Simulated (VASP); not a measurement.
The run uses the PBEsol GGA with VASP's PBE PAW potentials (set 64) and plane waves.

VASP ran on this input.

File KPOINTS:
```
Automatic
0
G
  7 7 7
```

**INCAR**
```
LCHARG  =  .FALSE.
ALGO  =  Normal   ! blocked Davidson
LASPH  =  .TRUE.
ISIF  =  2
PREC  =  Accurate
NELM  =  100   ! most electronic steps
EDIFF  =  1E-6   ! SCF stop (eV)
ENCUT  =  300   ! plane-wave cut-off (eV)
SYSTEM  =  YTl
GGA  =  PS
LMAXMIX  =  4   ! l cut-off of mixed one-centre charges
LREAL  =  .FALSE.   ! projection in real space or not
LWAVE  =  .FALSE.
SIGMA  =  0.05   ! width (eV)
ISMEAR  =  0
```

File POSCAR:
```
YTl
1
    3.6759800000     0.0000000000     0.0000000000
    0.0000000000     3.6759800000     0.0000000000
    0.0000000000     0.0000000000     3.6759800000
Y Tl
1 1
Direct
  0.4997070000   0.4998750000   0.5010210000
  0.0002930000   0.0001250000  -0.0010210000
```

POTCAR, in this order: Y_sv Tl_d (PBE.64 set). Program: vasp_std.

What will the output report for the number of irreducible k-points (NKPTS), largest plane-wave count, number of space-group operations, FFT grid (NGX, NGY, NGZ)?

```yaml
number of irreducible k-points (NKPTS): 172
largest_plane_wave_count: 594
number_of_space_group_operations: 1
FFT grid (NGX, NGY, NGZ): 24 × 24 × 24
```

The structure comes from a measured YTl entry of the Crystallography Open Database, whose conditions weren't checked. Its lattice was scaled by 0.98 (from 3.751 Å) and not relaxed at this level, and the atoms are displaced from their ideal sites.
